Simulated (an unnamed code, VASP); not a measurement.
# AlAs: VASP beside the unnamed code, part 2 of 2

One calculation is typed for both programs; each brings its own data sets. How far apart do they land? The cell is generated by rule, not measured, and may not be a known phase. The cell is taken from a series of runs on this material, whose earlier steps may have relaxed, scaled, displaced or heated it; both programs get it as it stands.

VASP 6.6.1 and the unnamed code.

So far: Set-up; VASP: zone-centre phonons, PBE; the unnamed code: zone-centre phonons, PBE; Differences.

**5. VASP: relaxation of cell and atoms, PBE**

Level of this step: PBE; plane waves and PAW (Al, As); invented cell (VASP).

The relaxed volume is the usual yardstick between codes: in a stiff, nearly cubic crystal its relative difference is about their pressure difference at one cell divided by the bulk modulus. This pair takes another cell of the material, with 8 atoms against 2 for the pair before.

INCAR reads:

```
SYSTEM = AlAs
PREC = Accurate
ENCUT = 500
EDIFF = 1E-07
NELM = 120
ISMEAR = 1
SIGMA = 0.2
LREAL = .FALSE.
ALGO = Normal
GGA = PE
NBANDS = 24
LORBIT = 11
LWAVE = .FALSE.
LCHARG = .FALSE.
ISIF = 3
IBRION = 2
NSW = 80
EDIFFG = -0.005
LASPH = .TRUE.
GGA_COMPAT = .FALSE.
NELMIN = 4
KPAR = 2
```

POSCAR reads:

```
AlAs
1.0
    2.3250830000      1.3423870000      7.7784480000
   -2.3250830000      1.3423870000      7.7784480000
    0.0000000000     -2.6847740000      7.7784480000
Al As
4 4
Direct
    0.1319943259      0.1319943259      0.1319943259
    0.8680057598      0.8680057598      0.8680057598
    0.6156382781      0.6156382781      0.6156382781
    0.3843618076      0.3843618076      0.3843618076
    0.2696587203      0.2696587203      0.2696587203
    0.0000000000      0.0000000000      0.0000000000
    0.7303413654      0.7303413654      0.7303413654
    0.5000000429      0.5000000429      0.5000000429
```

KPOINTS reads:

```
Automatic mesh
0
Gamma
9 9 9
0 0 0
```

Potentials, in the order of the species: Al and As (PBE family, release 64).

The run is started by

```bash
mpirun -np 2 vasp_std
```

Numbers of over 12 decimals in the logs are rounded to 6 here.

Output:

```text
[banner, memory and clock lines left out]
running    2 mpi-ranks, on    1 nodes
[...]
LDA part: xc-table for (Slater+PW92), standard interpolation
 POSCAR, INCAR and KPOINTS ok, starting setup
[...]
entering main loop
       N       E                     dE             d eps       ncg     rms          rms(c)
DAV:   1     0.807212807907E+02    0.80721E+02   -0.11966E+04  4080   0.108E+03
DAV:   2    -0.261316075488E+02   -0.10685E+03   -0.99691E+02  5136   0.152E+02
DAV:   3    -0.330323406204E+02   -0.69007E+01   -0.66694E+01  5408   0.362E+01
DAV:   4    -0.331246132083E+02   -0.92273E-01   -0.92109E-01  4656   0.477E+00
[...]
DAV:  12    -0.328302958123E+02   -0.67338E-06   -0.12501E-05  4976   0.160E-02    0.462E-03
DAV:  13    -0.328302955101E+02    0.30226E-06   -0.87430E-07  4968   0.434E-03    0.192E-03
DAV:  14    -0.328302954400E+02    0.70100E-07   -0.55520E-08  2848   0.120E-03
   1 F= -.32830295E+02 E0= -.32831086E+02  d E =-.328303E+02
[... from here on, the cycles between the ionic steps are left out ...]
   2 F= -.32831786E+02 E0= -.32832633E+02  d E =-.149067E-02
   3 F= -.32832472E+02 E0= -.32833396E+02  d E =-.217706E-02
   4 F= -.32832518E+02 E0= -.32833443E+02  d E =-.454299E-04
 trial-energy change:   -0.000045  1 .order   -0.000038   -0.000143    0.000066
 step:   0.9025(harm=  0.8528)  dis= 0.00047  next Energy=   -32.832527 (dE=-0.544E-04)
 reached required accuracy - stopping structural energy minimisation
```

From OUTCAR (step 5):

```text
  Total        0.0383222      0.0383222      0.0353234     -0.0000000     -0.0000000      0.0000000
  in kB        0.4211357      0.4211355      0.3881799     -0.0000000     -0.0000000      0.0000000
  external PRESSURE =       0.4101503 kB  Pullay stress =       0.0000000 kB

 POSITION                                       TOTAL-FORCE (eV/Angst)
 -----------------------------------------------------------------------------------
      0.00000      0.00000      3.06396         0.000000      0.000000      0.000004
      0.00000      0.00000     20.16040         0.000000      0.000000     -0.000004
      0.00000      0.00000     14.30330        -0.000000      0.000000     -0.004386
      0.00000      0.00000      8.92106         0.000000      0.000000      0.004386
      0.00000      0.00000      6.27047        -0.000000     -0.000000     -0.002684
     -0.00000      0.00000      0.00000         0.000000      0.000000      0.000000
      0.00000      0.00000     16.95389         0.000000     -0.000000      0.002684
      0.00000      0.00000     11.61218        -0.000000      0.000000      0.000000
 -----------------------------------------------------------------------------------
    total drift:                               -0.000000      0.000000     -0.000480

  FREE ENERGIE OF THE ION-ELECTRON SYSTEM (eV)
  ---------------------------------------------------
  free  energy   TOTEN  =       -32.8325179283 eV

  energy  without entropy=      -32.8352937776  energy(sigma->0) =      -32.83344321

 reached required accuracy - stopping structural energy minimisation

[... 3 further parts left out ...]
[key lines of the parts left out:]
E-fermi :   6.9534
```

**6. The unnamed code: relaxation of cell and atoms, PBE**

The same cell, functional, mesh and smearing now go to the unnamed code, which takes its cutoff from its data sets.

The cell is taken from a series of runs on this material, whose earlier steps may have relaxed, scaled, displaced or heated it; both programs get it as it stands.

input.yaml reads:

```yaml
crystal:
  lattice:
    - [2.3250827058, 1.3423871261, 7.778448473]
    - [-2.3250827058, 1.3423871261, 7.778448473]
    - [0.0, -2.6847742521, 7.778448473]
  atoms:
    - { symbol: Al, position: [0.1319943083, 0.1319943083, 0.1319943083] }
    - { symbol: Al, position: [0.8680056917, 0.8680056917, 0.8680056917] }
    - { symbol: Al, position: [0.6156382312, 0.6156382312, 0.6156382312] }
    - { symbol: Al, position: [0.3843617688, 0.3843617688, 0.3843617688] }
    - { symbol: As, position: [0.2696586868, 0.2696586868, 0.2696586868] }
    - { symbol: As, position: [0.0, 0.0, 0.0] }
    - { symbol: As, position: [0.7303413132, 0.7303413132, 0.7303413132] }
    - { symbol: As, position: [0.5, 0.5, 0.5] }
kpoints:
  mp_grid: { grid: [9, 9, 9] }
hamiltonian:
  xc: pbe
  pseudopotentials: { kind: paw, paw: { folder: soft_1 } }
scf:
  occupations: { method: methfessel_paxton, width: 0.2 }
output:
  forces: true
  stress: true
  eigenvalues: true
relax:
  adjacent_minimum: "off"
  f_tol: 0.001
  max_steps: 60
  cell: { stress_tol: 0.01 }
```

The run is started by

```bash
dft run input.yaml --threads 4 --pin off --max-ram 10240MiB --backend cpu --events-out ev --progress --plain --runs-dir out
```

Output:

```text
[...]
- [0, -2.691605, 7.738748]
  atoms:
    - { symbol: Al, position: [0.131922, 0.131922, 0.131922] }
    - { symbol: Al, position: [0.868078, 0.868078, 0.868078] }
    - { symbol: Al, position: [0.615831, 0.615831, 0.615831] }
    - { symbol: Al, position: [0.384169, 0.384169, 0.384169] }
    - { symbol: As, position: [0.270044, 0.270044, 0.270044] }
    - { symbol: As, position: [0, 0, 0] }
    - { symbol: As, position: [0.729956, 0.729956, 0.729956] }
    - { symbol: As, position: [0.5, 0.5, 0.5] }
[key lines of the parts left out:]
SCF converged after 5 iterations
Free energy (F): -21573.749371 eV
Fermi energy:    9.742404 eV
P = ⅓ Tr σ = -0.0003 GPa (-0.003 kbar)
```

Run time: 37 s. Hardware: 4 threads of Intel Xeon Platinum 8488C (Sapphire Rapids), shared host; peak memory 0.83 GiB.

**7. Comparison**

What differs besides the data sets and the points named for the pairs above, as far as they apply: the data sets hold 72 valence electrons in the unnamed code (on its PAW soft_1 files) and 32 in VASP; the unnamed code adds a Pulay correction to the stress that steers its cell, VASP none. Total energies have different zeros and are not compared.

The two programs side by side:

| quantity | unnamed code | VASP | difference |
| --- | --- | --- | --- |
| volume (Å³) | 145.66 | 145.79 | -0.09 % |
| edge a after relaxation, in the typed setting (Å) | 8.194 | 8.196 | -0.03 % |

**8. Outcome**

| Quantity | Value |
| --- | --- |
| r.m.s. difference of the optical zone-centre modes, each program's sorted by frequency (zone-centre phonons, PBE) | 2.0 cm⁻¹ |
| difference in optical mode 1 to 3 (zone-centre phonons, PBE) | -1.6 % |
| difference in volume (relaxation of cell and atoms, PBE) | -0.091 % |

What this shows: The difference in volume is -0.091 % (relaxation of cell and atoms, PBE), within the 1.2 % picked in this series as the mark of a large difference, as far as the stopping tolerances let one tell. The data sets hold unlike numbers of valence electrons (18 in the unnamed code and 8 in VASP and 72 in the unnamed code and 32 in VASP), so part of the differences may come from the potentials. Among the rows given in per cent, the largest difference of the zone-centre phonons, PBE pair is in optical mode 1 to 3, -1.6 %. How closely two codes agree says nothing of how well the functional describes the real material.

[Lines on the potential files, build, host, timing and source positions are cut from VASP's logs without a mark.]

[Logs are printed without paths, hosts, clocks, repeated set-up lines and the standing remarks that a program may print on its own settings, such as how far it seeks lower states.]

[Hosts, paths, dates, database ids (printed as entryN), source tags and the programs' standing remarks are cut or masked in the printed files.]

[VASP runs that did not converge can be left out without a line of their own.]
